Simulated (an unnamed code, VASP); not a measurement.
# CsAgMoO4 in two plane-wave programs, part 2 of 2

One calculation is typed for both programs; each brings its own data sets. How far apart do they land? The cell is generated by rule, not measured, and may not be a known phase. The cell is taken from a series of runs on this material, whose earlier steps may have relaxed, scaled, displaced or heated it; both programs get it as it stands.

VASP 6.6.1 and the unnamed code.

So far: Starting point; VASP: zone-centre phonons, PBE with D4.

The structure was built from a prototype and need not be the compound's stable phase.

### 3. The unnamed code: zone-centre phonons, PBE with D4

Level of this step: the unnamed code beside VASP: Kohn-Sham DFT, plane waves, PBE with D4 (unnamed code).

The unnamed code runs on its default PAW (the set named soft_2) files.

The same cell, functional and mesh now go to the unnamed code, which takes its cutoff from its data sets.

File input.yaml:

```yaml
crystal:
  lattice:
    - [-3.1091732941, 3.1091732941, 3.9857340118]
    - [3.1091732941, -3.1091732941, 3.9857340118]
    - [3.1091732941, 3.1091732941, -3.9857340118]
  atoms:
    - { symbol: Cs, position: [0.75, 0.25, 0.5] }
    - { symbol: Ag, position: [0.5, 0.5, 0.0] }
    - { symbol: Mo, position: [0.25, 0.75, 0.5] }
    - { symbol: O, position: [0.5128894864, 0.0716971513, 0.8248298742] }
    - { symbol: O, position: [0.9283028487, 0.7531327229, 0.4411923351] }
    - { symbol: O, position: [0.3119403878, 0.4871105136, 0.5588076649] }
    - { symbol: O, position: [0.2468672771, 0.6880596122, 0.1751701258] }
kpoints:
  mp_grid: { grid: [4, 4, 4] }
hamiltonian:
  xc: pbe
  dispersion: d4
scf:
  occupations: { method: fixed }
output:
  eigenvalues: true
phonons:
  method: dfpt
  dielectric: true
  rigid_motions: translations
```

Command:

```console
> dft run input.yaml --threads 8 --pin off --max-ram 14336MiB --backend cpu --events-out ev --progress --plain --runs-dir out
```

Numbers of over 12 decimals in the logs are rounded to 6 here.

The log of the run:

```text
Engine: dft, aarch64-unknown-linux-gnu
Pseudopotentials: kind: paw
Pseudopotential: Cs, paw, valence charge 9, recommended cutoff 420 eV (normal), Cs.paw
Pseudopotential: Ag, paw, valence charge 19, recommended cutoff 420 eV (normal), Ag.paw
Pseudopotential: Mo, paw, valence charge 14, recommended cutoff 420 eV (normal), Mo.paw
Pseudopotential: O, paw, valence charge 6, recommended cutoff 420 eV (normal), O.paw
Functional definition: PBE
  parameter kappa = 0.804
  parameter beta = 0.066725
  exchange = pbe_x(kappa = kappa, mu = beta*pi^2/3)
  correlation = pbe_c(beta = beta)
Crystal: 7 atoms, lattice volume = 154.120 Å³
Basis set: ecut = 420 eV, 3013 PW (Γ), exchange–correlation on 80×80×80 points (8 copies of the dense FFT grid, shifted against one another)
Bands: 40, of which v1, the nominal top of the filled ones, is band 33 counted from 1 (32 counted from 0)
Symmetry: 4 space group operations
k-points: 36 of 64 (irreducible under 1 space group operation, time reversal used)
Non-local potential: Cs, projectors of the file, l = 0: 3, l = 1: 2, l = 2: 2, l = 3: 2
Non-local potential: Ag, projectors of the file, l = 0: 3, l = 1: 2, l = 2: 2, l = 3: 1
Non-local potential: Mo, projectors of the file, l = 0: 3, l = 1: 2, l = 2: 2, l = 3: 1
Non-local potential: O, projectors of the file, l = 0: 2, l = 1: 2, l = 2: 1
PAW form: soft (Blöchl's): semilocal exchange-correlation on the pseudo side does not see the compensation charge
PAW one-centre angular grid: Cs, 194 points (default); XC on 64 Gauss nodes
PAW one-centre angular grid: Ag, 590 points (default); XC on 64 Gauss nodes
PAW one-centre angular grid: Mo, 590 points (default); XC on 64 Gauss nodes
PAW one-centre angular grid: O, 110 points (default); XC on 64 Gauss nodes
Initial density: superposition of atomic densities (neutral atoms: chi_scale 0, normalization atom), corrected by the library's trained network
Initial wavefunctions: pseudopotential atomic-orbital guess
Functional: x = pbe(κ = 0.804, μ = 0.219515), c = pbe(β = 0.066725)
SCF iter   1: F=—  HF=-20490.042907 eV  |F-HF|=—  |Δ(HF+E_count)|=         —  Δρ=1.60e-3  dr2=2.21e-3  ethr=1.77e-3  ⟨swp⟩=4.8  Hψ=5185  notcnv=0  defer=175
preconditioner: auto → Resta (q_TF=auto, 2.369 Å⁻¹)  ε∞=4.9  [insulator: Δε(μ)=2.550 eV  Ē_g=10.642 eV  n_scr=26 (ndim 8)  ℏωp=21.2 eV  f_vac=0.208  ε∞_Penn≈4.9]
SCF iter   2: F=—  HF=-20490.043958 eV  |F-HF|=—  |Δ(HF+E_count)|=   1.05e-3  Δρ=7.41e-4  dr2=4.65e-4  ethr=3.34e-6  ⟨swp⟩=2.2  Hψ=2815  notcnv=0  defer=180
SCF iter   3: F=—  HF=-20490.044412 eV  |F-HF|=—  |Δ(HF+E_count)|=   4.54e-4  Δρ=3.92e-4  dr2=2.77e-4  ethr=7.04e-7  ⟨swp⟩=2.8  Hψ=2148  notcnv=0  defer=180
SCF iter   4: F=—  HF=-20490.044437 eV  |F-HF|=—  |Δ(HF+E_count)|=   2.48e-5  Δρ=1.14e-4  dr2=3.81e-5  ethr=4.19e-7  ⟨swp⟩=2.7  Hψ=2230  notcnv=0  defer=154
SCF iter   5: F=—  HF=-20490.044445 eV  |F-HF|=—  |Δ(HF+E_count)|=   7.78e-6  Δρ=5.11e-5  dr2=7.01e-6  ethr=5.78e-8  ⟨swp⟩=2.0  Hψ=1955  notcnv=0  defer=54
SCF iter   6: F=—  HF=-20490.044452 eV  |F-HF|=—  |Δ(HF+E_count)|=   7.26e-6  Δρ=2.38e-5  dr2=9.15e-7  ethr=1.06e-8  ⟨swp⟩=2.0  Hψ=2107  notcnv=0  defer=53
SCF iter   7: F=—  HF=-20490.044445 eV  |F-HF|=—  |Δ(HF+E_count)|=   6.51e-6  Δρ=6.29e-6  dr2=8.89e-8  ethr=1.39e-9  ⟨swp⟩=2.1  Hψ=2059  notcnv=0  defer=53
SCF iter   8: F=—  HF=-20490.044446 eV  |F-HF|=—  |Δ(HF+E_count)|=   9.32e-8  Δρ=1.41e-6  dr2=7.69e-9  ethr=1.35e-10  ⟨swp⟩=2.0  Hψ=2192  notcnv=0  defer=53
SCF iter   9: F=—  HF=-20490.044446 eV  |F-HF|=—  |Δ(HF+E_count)|=   4.76e-9  Δρ=4.39e-7  dr2=5.02e-10  ethr=1.16e-11  ⟨swp⟩=2.0  Hψ=2154  notcnv=0  defer=53
SCF iter  10: F=-20490.044446 eV  HF=-20490.044446 eV  |F-HF|=1.09e-11  |Δ(HF+E_count)|=  5.46e-10  Δρ=1.47e-7  dr2=3.57e-11  ethr=1.00e-12  ⟨swp⟩=12.4  Hψ=8415  notcnv=0
SCF 1 converged in 10 iterations: F = -20490.044446 eV  dr2 = 3.57e-11
  greatest PAW one-centre occupation: 1.000 electrons in one spin orbital (limit 2), on the Ag atom at site 1 (counted from 0), in its partial waves of l = 0
NSCF: frozen V_eff on 3 k-points
DFPT response loops at Γ: preconditioner auto → none (the input reference at scf.mixing.eps_inf says where Resta's filter doesn't serve); β = 0.50; Broyden in place of MSR1
── the response to a field inside a basis, on 4×4×4 k-points: an SCF that follows is theirs, and a resumed run solves both again ──
Bands: 34, of which v1, the nominal top of the filled ones, is band 33 counted from 1 (32 counted from 0)
k-points: 12 of 64 (time reversal used)
Initial density: handed on by an earlier stage of this run
Initial wavefunctions: pseudopotential atomic-orbital guess (no wavefunctions were taken with the density)
Eigensolver: Dense (12 Hₖ)
SCF iter   1: F=—  HF=-20489.972983 eV  |F-HF|=—  |Δ(HF+E_count)|=         —  Δρ=2.98e-4  dr2=3.27e-5  ethr=1.00e-1
preconditioner: auto → Resta (q_TF=auto, 2.369 Å⁻¹)  ε∞=6.3  [insulator: Δε(μ)=2.698 eV  Ē_g=9.184 eV  n_scr=26 (ndim 8)  ℏωp=21.2 eV  f_vac=0.209  ε∞_Penn≈6.3]
SCF iter   2: F=—  HF=-20489.973005 eV  |F-HF|=—  |Δ(HF+E_count)|=   2.11e-5  Δρ=1.44e-4  dr2=1.41e-5  ethr=4.95e-8
SCF iter   3: F=—  HF=-20489.973012 eV  |F-HF|=—  |Δ(HF+E_count)|=   7.72e-6  Δρ=7.59e-5  dr2=4.17e-6  ethr=2.14e-8
SCF iter   4: F=—  HF=-20489.973014 eV  |F-HF|=—  |Δ(HF+E_count)|=   1.73e-6  Δρ=1.11e-5  dr2=2.50e-7  ethr=6.32e-9
SCF iter   5: F=-20489.973014 eV  HF=-20489.973014 eV  |F-HF|=1.11e-8  |Δ(HF+E_count)|=   4.70e-8  Δρ=4.10e-6  dr2=3.89e-8  ethr=3.78e-10
SCF 1 converged in 5 iterations: F = -20489.973014 eV  dr2 = 3.89e-8
DFPT response loops at Γ: mixed as the last ones told, above
SCF converged after 10 iterations
Free energy (F): -20490.044446 eV
Harris-Foulkes:  -20490.044446 eV  (|F-HF|=1.09e-11)
Internal energy: -20490.044446 eV  (E = F + TS)
E sigma→0 (E₀):  -20490.044446 eV
Fermi energy:    4.526949 eV
--- Per-component energies (eV) ---
  E_band       = -832.636168
  E_kinetic    = 1805.419719
  E_local      = -8251.024071  (includes V_loc(G=0)·N_el)
  E_nonlocal   = 446.803131
  E_hartree    = 3424.231053
  E_xc         = -833.941765
  E_vxc        = -961.219363  (∫ρ·V_xc dr)
  E_paw        = -12803.286795  (= ΣΔE_a)
  E_vpaw       = -721.087383  (= ΣTr[D̂ρ^β])
  E_aug_tail   = 0.010208  (compensation charges beyond the density's cutoff)
  E_ewald      = -4277.157142
  E_disp       = -1.098784  (pairwise vdW)
  E_smearing   = -0.000000  (= −TS)
  E_closure    = -0.000000  (closes the sum)
  Σ components = -20490.044446   (vs F -20490.044446, Δ=0.00e0)
--- Band table (eV; the first three rows and the last of 36) ---
  k-point 0: bands = [... 29 lower, 3.3782, 3.6205, 3.6205, 3.6973, 7.5536, 8.0376, 8.1070, 9.3883, ... 3 higher]
  k-point 1: bands = [... 29 lower, 3.3818, 3.5572, 3.8891, 4.0643, 7.9110, 8.0960, 8.2609, 9.2249, ... 3 higher]
  k-point 2: bands = [... 29 lower, 3.3541, 3.6328, 3.9919, 4.4636, 7.9320, 8.0798, 8.8061, 9.2539, ... 3 higher]
  k-point 35: bands = [... 29 lower, 3.5114, 4.0375, 4.0375, 4.5269, 7.0672, 7.8515, 9.5374, 9.7405, ... 3 higher]
--- Phonons (Γ-DFPT): 9 representative perturbations + reference, on 36 of 64 k-points (Σ response iterations 34) ---
  k mesh reduced under 1 symmetry operation, with k and −k counted as one. Each operation leaves every solved perturbation unchanged. A smaller set is not considered because the run solves the response to a homogeneous field
  ASR residual: 1.066e-4 → 0.000e0 eV/Å²; symmetrization residual: 4.818e-6 eV/Å²
  pairwise dispersion correction: d4 (s6 = 1.0, s8 = 0.95948085, s9 = 1.0, a1 = 0.38574991, a2_bohr = 4.80688534), with the weights of each atom's references fixed at the reference crystal's, and the forces and stress that the weights' published response gives there kept as a pressure on the atom's counted neighbours (hamiltonian.dispersion)
  ASR residual per site (eV/Å²): 3.41e-5 1.07e-4 4.08e-5 6.10e-5 6.10e-5 6.10e-5 6.10e-5
  Γ frequencies (cm⁻¹): 0.00 0.00 0.00 42.31 57.52 57.52 78.78 87.67 87.67 150.08 150.08 210.16 287.54 309.71 321.74 330.69 330.69 767.62 787.99 787.99 860.72
  ε∞ (high-frequency dielectric tensor):
        3.286122    -0.000000    -0.000000
       -0.000000     3.286122    -0.000000
       -0.000000    -0.000000     3.312933
  ε⁰ (static dielectric tensor: ions relaxed, cell fixed):
        6.478686    -0.000000    -0.000000
       -0.000000     6.478686    -0.000000
       -0.000000    -0.000000    11.804557
  ε⁰ − ε∞ (ionic part):
        3.192564    -0.000000    -0.000000
       -0.000000     3.192564    -0.000000
       -0.000000    -0.000000     8.491623
  softest optical mode at Γ: 42.31 cm⁻¹; the repairs (sum rule, projections) moved no ω² at Γ by more than (1.68 cm⁻¹)²
  Born effective charges Z* (e; rows j = field, columns β = displacement):
    site 0:
         1.34791    0.01072   -0.00000
        -0.01072    1.34791   -0.00000
         0.00000   -0.00000    1.47006
    site 1:
         1.32684   -0.22894   -0.00000
         0.22894    1.32684    0.00000
         0.00000   -0.00000    1.15396
    site 2:
         3.49046    0.65292   -0.00000
        -0.65292    3.49046   -0.00000
         0.00000   -0.00000    4.18172
    site 3:
        -2.14048   -0.78891   -1.15693
        -0.57156   -0.94212   -0.31447
        -1.18450   -0.54806   -1.70144
    site 4:
        -0.94212    0.57156    0.31447
         0.78891   -2.14048   -1.15693
         0.54806   -1.18450   -1.70144
    site 5:
[...]
site 6:
[...]
Z* charge neutrality: 4.561e-3 e pre-enforcement
  solved inside a basis spanned on kpoints, on 4×4×4 k-points, its susceptibility summed on 6×6×8: ε∞ is read to err by 1.0e-2, Z* by 2.1e-2 e (field_mesh: kpoints solves on kpoints); Z* is corrected for what the basis lacks
  optical modes at Γ without the LO–TO term, one row a degenerate level:
      ω (cm⁻¹)  modes    IR ((D/Å)²/amu)
[...]
optical modes at Γ + LO–TO along q̂ = [1.0000, 0.0000, 0.0000]:
      ω (cm⁻¹)  modes    IR ((D/Å)²/amu)
[...]
optical modes at Γ + LO–TO along q̂ = [0.0000, 1.0000, 0.0000]:
      ω (cm⁻¹)  modes    IR ((D/Å)²/amu)
[...]
optical modes at Γ + LO–TO along q̂ = [0.0000, 0.0000, 1.0000]:
      ω (cm⁻¹)  modes    IR ((D/Å)²/amu)
[...]
210.16      1             0.0000
        287.54      1             0.0000
        315.60      1             0.7157
        322.14      1             0.0994
        330.69      2             1.8628
        787.99      2            47.7356
        842.43      1            29.3008
        860.72      1             0.0000
```

Wall time 62 s (8 threads of Arm Neoverse V2, shared host); peak memory 1.4 GiB.

In the SCF lines HF is the Harris–Foulkes energy and dr2 the Hartree energy of the density residual, in eV; the loop may stop once dr2 is under the threshold and the program's other checks hold. Hψ counts applications of the Hamiltonian.

### 4. Side by side

Known differences besides the potentials themselves: fixed occupations in the unnamed code, narrow Gaussian smearing in VASP; the data sets hold 66 valence electrons in the unnamed code (on its default PAW (the set named soft_2) files) and 58 in VASP; the cutoff is 420 eV in the unnamed code and 600 eV in VASP; the unnamed code takes the dispersion share of the force constants at frozen C6 weights, VASP differentiates the full forces; VASP uses finite displacements, the unnamed code perturbation theory. Total energies have different zeros and are not compared.

Both answers:

```csv
quantity,unnamed code,VASP,difference
optical mode 1 (cm⁻¹),42.3,43.9,-1.6
optical mode 2 to 3 (cm⁻¹),57.5,57.3,+0.41 %
optical mode 4 (cm⁻¹),78.8,80.0,-1.56 %
optical mode 5 to 6 (cm⁻¹),87.7,87.7,-0.02 %
optical mode 7 to 8 (cm⁻¹),150.1,149.8,+0.16 %
optical mode 9 (cm⁻¹),210.2,208.2,+0.93 %
optical mode 10 (cm⁻¹),287.5,287.1,+0.16 %
optical mode 11 (cm⁻¹),309.7,308.0,+0.56 %
optical mode 12 (cm⁻¹),321.7,320.9,+0.25 %
optical mode 13 to 14 (cm⁻¹),330.7,329.1,+0.49 %
optical mode 15 (cm⁻¹),767.6,769.7,-0.28 %
optical mode 16 to 17 (cm⁻¹),788.0,790.2,-0.27 %
optical mode 18 (cm⁻¹),860.7,859.0,+0.20 %
```

Modes are paired by rising frequency, not by their patterns, so a pair may set unlike modes beside each other; they are those without the splitting of longitudinal modes.

### 5. Results

* r.m.s. difference of the optical zone-centre modes, each program's sorted by frequency (zone-centre phonons, PBE with D4): 1.4 cm⁻¹
* difference in optical mode 4 (zone-centre phonons, PBE with D4): -1.6 %

**Reading.** The r.m.s. difference of the optical zone-centre modes, each program's sorted by frequency is 1.4 cm⁻¹ (zone-centre phonons, PBE with D4). The data sets hold unlike numbers of valence electrons (66 in the unnamed code and 58 in VASP), so part of the differences may come from the potentials. Among the rows given in per cent, the largest difference of the zone-centre phonons, PBE with D4 pair is in optical mode 4, -1.6 %. Such differences can come from data sets, numerical settings and the points named under the comparisons, not from the functional's error against experiment.

[Lines on the potential files, build, host, timing and source positions are cut from VASP's logs without a mark.]

[Logs are printed without paths, hosts, clocks, repeated set-up lines and the standing remarks that a program may print on its own settings, such as how far it seeks lower states.]

[Hosts, paths, dates, database ids (printed as entryN), source tags and the programs' standing remarks are cut or masked in the printed files.]

[VASP runs that did not converge can be left out without a line of their own.]
